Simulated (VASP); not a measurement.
These are revPBE GGA, VASP's PBE PAW potentials (set 64) (plane waves; VASP) values and carry that method's errors.

A VASP calculation is set up with these files.

POSCAR:
```
PbI2
1
    2.3930506572    -4.1448855053     0.0000000000
    2.3930506572     4.1448855053    -0.0000000000
    0.0000000000    -0.0000000000     8.1646327393
Pb I
1 2
Direct
  0.0000000000   0.0000000000   0.0000000000
  0.3333330000   0.6666670000   0.2261455752
  0.6666670000   0.3333330000   0.7738544248
```

### INCAR
```
! general
SYSTEM  = PbI2
PREC    = Accurate
ENCUT   = 520   ! plane-wave cut-off (eV)
LREAL   = .False.   ! projection in real space or not
LASPH   = .True.

! electronic loop
EDIFF   = 1E-6   ! SCF stop (eV)
NELM    = 100
ALGO    = Normal   ! blocked Davidson
LMAXMIX = 4   ! l cut-off of mixed one-centre charges

! smearing
ISMEAR  = 0   ! Gaussian
SIGMA   = 0.05   ! width (eV)

! functional
GGA     = RE   ! revPBE

! ions
IBRION  = 2   ! conjugate gradients
NSW     = 60   ! most ionic steps
ISIF    = 3
EDIFFG  = -0.02

! output
LWAVE   = .False.
LCHARG  = .False.
```

KPOINTS:
```
Automatic mesh
0
Gamma
5 5 3
0 0 0
```

POTCAR, in this order: Pb_d I (PBE.64 set). Program: vasp_std.

The run wrote:

File OSZICAR:
```
...
DAV:   8    -0.797265449315E+01    0.23872E-04   -0.27880E-05   520   0.323E-02    0.519E-03
DAV:   9    -0.797265385806E+01    0.63510E-06   -0.96719E-07   392   0.765E-03
  11 F= -.79726539E+01 E0= -.79726539E+01  d E =-.535799E-02
       N       E                     dE             d eps       ncg     rms          rms(c)
DAV:   1    -0.797332255035E+01   -0.66806E-03   -0.60580E-02   432   0.190E+00    0.134E-01
DAV:   2    -0.797317294526E+01    0.14961E-03   -0.25187E-03   442   0.466E-01    0.589E-02
DAV:   3    -0.797304692523E+01    0.12602E-03   -0.21289E-04   510   0.179E-01    0.325E-02
DAV:   4    -0.797300577928E+01    0.41146E-04   -0.90172E-05   590   0.974E-02    0.142E-02
DAV:   5    -0.797300010048E+01    0.56788E-05   -0.11585E-05   548   0.280E-02    0.521E-03
DAV:   6    -0.797299869485E+01    0.14056E-05   -0.15363E-06   402   0.931E-03    0.251E-03
DAV:   7    -0.797299848356E+01    0.21129E-06   -0.29742E-07   272   0.670E-03
  12 F= -.79729985E+01 E0= -.79729985E+01  d E =-.344626E-03
       N       E                     dE             d eps       ncg     rms          rms(c)
DAV:   1    -0.797669402356E+01   -0.36953E-02   -0.54238E-01   432   0.570E+00    0.402E-01
DAV:   2    -0.797538158741E+01    0.13124E-02   -0.22636E-02   442   0.136E+00    0.177E-01
DAV:   3    -0.797425627319E+01    0.11253E-02   -0.18266E-03   508   0.504E-01    0.973E-02
DAV:   4    -0.797387724455E+01    0.37903E-03   -0.80887E-04   600   0.301E-01    0.428E-02
DAV:   5    -0.797383238414E+01    0.44860E-04   -0.10875E-04   550   0.931E-02    0.154E-02
DAV:   6    -0.797381951465E+01    0.12869E-04   -0.14012E-05   522   0.271E-02    0.779E-03
DAV:   7    -0.797381584777E+01    0.36669E-05   -0.32288E-06   402   0.172E-02    0.201E-03
DAV:   8    -0.797381501560E+01    0.83217E-06   -0.13473E-06   398   0.816E-03
  13 F= -.79738150E+01 E0= -.79738150E+01  d E =-.116116E-02
       N       E                     dE             d eps       ncg     rms          rms(c)
DAV:   1    -0.798552042939E+01   -0.11705E-01   -0.21545E+00   432   0.114E+01    0.805E-01
DAV:   2    -0.798063936871E+01    0.48811E-02   -0.90607E-02   444   0.270E+00    0.354E-01
DAV:   3    -0.797623614176E+01    0.44032E-02   -0.69568E-03   506   0.968E-01    0.196E-01
DAV:   4    -0.797466017271E+01    0.15760E-02   -0.33784E-03   606   0.558E-01    0.861E-02
DAV:   5    -0.797449280030E+01    0.16737E-03   -0.37985E-04   520   0.180E-01    0.305E-02
DAV:   6    -0.797443322718E+01    0.59573E-04   -0.68095E-05   576   0.602E-02    0.153E-02
DAV:   7    -0.797441325415E+01    0.19973E-04   -0.16547E-05   532   0.373E-02    0.500E-03
DAV:   8    -0.797440934918E+01    0.39050E-05   -0.47642E-06   412   0.127E-02    0.321E-03
DAV:   9    -0.797440847883E+01    0.87036E-06   -0.10853E-06   388   0.732E-03
  14 F= -.79744085E+01 E0= -.79744085E+01  d E =-.175462E-02
       N       E                     dE             d eps       ncg     rms          rms(c)
DAV:   1    -0.797442979922E+01   -0.20450E-04   -0.37461E-03   436   0.469E-01    0.332E-02
DAV:   2    -0.797442001645E+01    0.97828E-05   -0.15590E-04   446   0.114E-01    0.145E-02
DAV:   3    -0.797441238238E+01    0.76341E-05   -0.12915E-05   500   0.422E-02    0.815E-03
DAV:   4    -0.797441011087E+01    0.22715E-05   -0.51919E-06   392   0.224E-02    0.362E-03
DAV:   5    -0.797440997104E+01    0.13983E-06   -0.10277E-06   276   0.892E-03
  15 F= -.79744100E+01 E0= -.79744100E+01  d E =-.175611E-02
       N       E                     dE             d eps       ncg     rms          rms(c)
DAV:   1    -0.797690118200E+01   -0.24911E-02   -0.49670E-01   432   0.537E+00    0.385E-01
DAV:   2    -0.797568473385E+01    0.12164E-02   -0.20697E-02   442   0.129E+00    0.166E-01
DAV:   3    -0.797467051533E+01    0.10142E-02   -0.17281E-03   498   0.476E-01    0.931E-02
DAV:   4    -0.797433381607E+01    0.33670E-03   -0.72591E-04   594   0.235E-01    0.406E-02
DAV:   5    -0.797427750506E+01    0.56311E-04   -0.91921E-05   562   0.763E-02    0.153E-02
DAV:   6    -0.797426031197E+01    0.17193E-04   -0.15008E-05   536   0.265E-02    0.750E-03
DAV:   7    -0.797425543802E+01    0.48739E-05   -0.24193E-06   388   0.152E-02    0.215E-03
DAV:   8    -0.797425426419E+01    0.11738E-05   -0.17113E-06   410   0.867E-03    0.168E-03
DAV:   9    -0.797425430467E+01   -0.40483E-07   -0.14068E-07   254   0.405E-03
  16 F= -.79742543E+01 E0= -.79742543E+01  d E =-.160045E-02
       N       E                     dE             d eps       ncg     rms          rms(c)
DAV:   1    -0.797658604630E+01   -0.23318E-02   -0.41772E-01   432   0.498E+00    0.352E-01
DAV:   2    -0.797561346784E+01    0.97258E-03   -0.17443E-02   442   0.119E+00    0.154E-01
DAV:   3    -0.797475906996E+01    0.85440E-03   -0.13894E-03   506   0.445E-01    0.855E-02
DAV:   4    -0.797446368004E+01    0.29539E-03   -0.63117E-04   606   0.271E-01    0.377E-02
DAV:   5    -0.797442435608E+01    0.39324E-04   -0.87179E-05   546   0.813E-02    0.136E-02
DAV:   6    -0.797441221796E+01    0.12138E-04   -0.11748E-05   538   0.244E-02    0.689E-03
DAV:   7    -0.797440836062E+01    0.38573E-05   -0.28532E-06   400   0.152E-02    0.204E-03
DAV:   8    -0.797440756985E+01    0.79077E-06   -0.11242E-06   392   0.716E-03
  17 F= -.79744076E+01 E0= -.79744076E+01  d E =-.175371E-02
       N       E                     dE             d eps       ncg     rms          rms(c)
DAV:   1    -0.797475255575E+01   -0.34420E-03   -0.18271E-02   444   0.121E+00    0.912E-02
DAV:   2    -0.797458087791E+01    0.17168E-03   -0.67056E-04   454   0.292E-01    0.443E-02
DAV:   3    -0.797449636852E+01    0.84509E-04   -0.16379E-04   500   0.163E-01    0.190E-02
DAV:   4    -0.797448313156E+01    0.13237E-04   -0.27269E-05   572   0.441E-02    0.893E-03
DAV:   5    -0.797447859852E+01    0.45330E-05   -0.41844E-06   462   0.187E-02    0.256E-03
DAV:   6    -0.797447776528E+01    0.83324E-06   -0.99931E-07   338   0.861E-03
  18 F= -.79744778E+01 E0= -.79744778E+01  d E =-.701954E-04
       N       E                     dE             d eps       ncg     rms          rms(c)
DAV:   1    -0.797714567431E+01   -0.26671E-02   -0.16427E-01   444   0.363E+00    0.274E-01
DAV:   2    -0.797559585081E+01    0.15498E-02   -0.60327E-03   454   0.837E-01    0.133E-01
DAV:   3    -0.797483257309E+01    0.76328E-03   -0.14160E-03   508   0.467E-01    0.571E-02
DAV:   4    -0.797471592690E+01    0.11665E-03   -0.23488E-04   568   0.148E-01    0.273E-02
DAV:   5    -0.797468008739E+01    0.35840E-04   -0.45488E-05   580   0.629E-02    0.766E-03
DAV:   6    -0.797467280805E+01    0.72793E-05   -0.67277E-06   546   0.201E-02    0.336E-03
DAV:   7    -0.797466981978E+01    0.29883E-05   -0.24429E-06   408   0.127E-02    0.180E-03
DAV:   8    -0.797466945988E+01    0.35990E-06   -0.33125E-07   290   0.490E-03
  19 F= -.79746695E+01 E0= -.79746695E+01  d E =-.261890E-03
       N       E                     dE             d eps       ncg     rms          rms(c)
DAV:   1    -0.798471075641E+01   -0.10041E-01   -0.65154E-01   444   0.726E+00    0.544E-01
DAV:   2    -0.797861220498E+01    0.60986E-02   -0.23824E-02   454   0.165E+00    0.264E-01
DAV:   3    -0.797560855992E+01    0.30036E-02   -0.54742E-03   508   0.878E-01    0.113E-01
DAV:   4    -0.797514428482E+01    0.46428E-03   -0.89011E-04   592   0.281E-01    0.549E-02
DAV:   5    -0.797501262166E+01    0.13166E-03   -0.17736E-04   582   0.132E-01    0.156E-02
DAV:   6    -0.797498343873E+01    0.29183E-04   -0.26454E-05   536   0.387E-02    0.677E-03
DAV:   7    -0.797497008306E+01    0.13356E-04   -0.96821E-06   418   0.251E-02    0.338E-03
DAV:   8    -0.797496815399E+01    0.19291E-05   -0.20543E-06   418   0.106E-02    0.171E-03
DAV:   9    -0.797496763275E+01    0.52124E-06   -0.39834E-07   306   0.516E-03
  20 F= -.79749676E+01 E0= -.79749676E+01  d E =-.560063E-03
```

File OUTCAR:
```
------------------------ aborting loop because EDIFF is reached ----------------------------------------
  FORCE on cell =-STRESS in cart. coord.  units (eV):
  Direction    XX          YY          ZZ          XY          YZ          ZX
  --------------------------------------------------------------------------------------
  Total        0.0036007      0.0036007      0.0525081      0.0000000      0.0000000      0.0000000
  in kB        0.0323269      0.0323269      0.4714131      0.0000000      0.0000000      0.0000000
  external PRESSURE =       0.1786890 kB  Pullay stress =       0.0000000 kB
  volume of cell :      178.46
      direct lattice vectors                 reciprocal lattice vectors
     2.384690363 -4.130405049 -0.000000000     0.209670827 -0.121053503  0.000000000
     2.384690363  4.130405049  0.000000000     0.209670827  0.121053503 -0.000000000
     0.000000000  0.000000000  9.059001133    -0.000000000 -0.000000000  0.110387446
  FREE ENERGIE OF THE ION-ELECTRON SYSTEM (eV)
  ---------------------------------------------------
  free  energy   TOTEN  =        -7.9749676327 eV

  energy  without entropy=       -7.9749676327  energy(sigma->0) =       -7.97496763

 reached required accuracy - stopping structural energy minimisation
```
(Selected blocks of OUTCAR.)

### CONTCAR
```
PbI2
   1.00000000000000
     2.3846903631223442   -4.1304050488969022   -0.0000000000000001
     2.3846903631223442    4.1304050488969022    0.0000000000000001
     0.0000000000000000    0.0000000000000002    9.0590011331559381
  Pb              I
     1     2
Direct
     1.0000000000000000    1.0000000000000000    0.0000000000000000
     0.3333330000000032    0.6666669999999968    0.2034649357533297
     0.6666669999999968    0.3333330000000032    0.7965350642466703
```

**OUTCAR**
```
 val. band max:       -0.2873556623   @ k =   0.2000  -0.0000   0.3333

 cond. band min:       2.2962216986   @ k =   0.0000   0.0000   0.3333


 Fermi energy:        -0.0649391108

 k-point     1 :       0.0000    0.0000    0.0000
  band No.  band energies     occupation
      1     -16.2156      2.00000
      2     -16.2108      2.00000
      3     -16.2108      2.00000
      4     -16.2033      2.00000
      5     -16.2033      2.00000
      6     -11.6384      2.00000
      7     -11.1902      2.00000
      8      -6.6863      2.00000
      9      -0.9476      2.00000
     10      -0.9476      2.00000
     11      -0.8715      2.00000
     12      -0.7388      2.00000
     13      -0.7388      2.00000
     14      -0.6753      2.00000
     15       2.3278      0.00000
     16       3.1952      0.00000
     17       3.1952      0.00000
     18       5.5665      0.00000

 k-point     2 :       0.2000   -0.0000    0.0000
  band No.  band energies     occupation
      1     -16.2193      2.00000
      2     -16.2132      2.00000
      3     -16.2106      2.00000
      4     -16.2036      2.00000
      5     -16.1998      2.00000
      6     -11.5113      2.00000
      7     -11.1347      2.00000
      8      -6.8487      2.00000
      9      -1.7935      2.00000
     10      -1.2994      2.00000
     11      -1.2714      2.00000
     12      -0.8288      2.00000
     13      -0.6860      2.00000
     14      -0.3008      2.00000
     15       2.8145      0.00000
     16       3.4328      0.00000
     17       3.4904      0.00000
     18       6.2889      0.00000

 k-point     3 :       0.4000   -0.0000    0.0000
  band No.  band energies     occupation
      1     -16.2325      2.00000
      2     -16.2113      2.00000
      3     -16.2112      2.00000
      4     -16.2024      2.00000
      5     -16.1932      2.00000
      6     -11.2516      2.00000
      7     -11.0717      2.00000
      8      -7.1613      2.00000
      9      -2.4959      2.00000
...
```

Energy and stress use the plane-wave basis of the starting cell. Without a dispersion term in the relaxation, distances and binding between the weakly bound layers, chains or molecules are unreliable, and so is what depends on them. Unless said otherwise, spin-orbit coupling is left out, though it shifts the bands of the heavy elements here.

The compound is PbI2 in the 1T layered structure. This run relaxes it. Symmetry was kept, so distortions that lower it aren't found. The start is the result of an earlier pass.
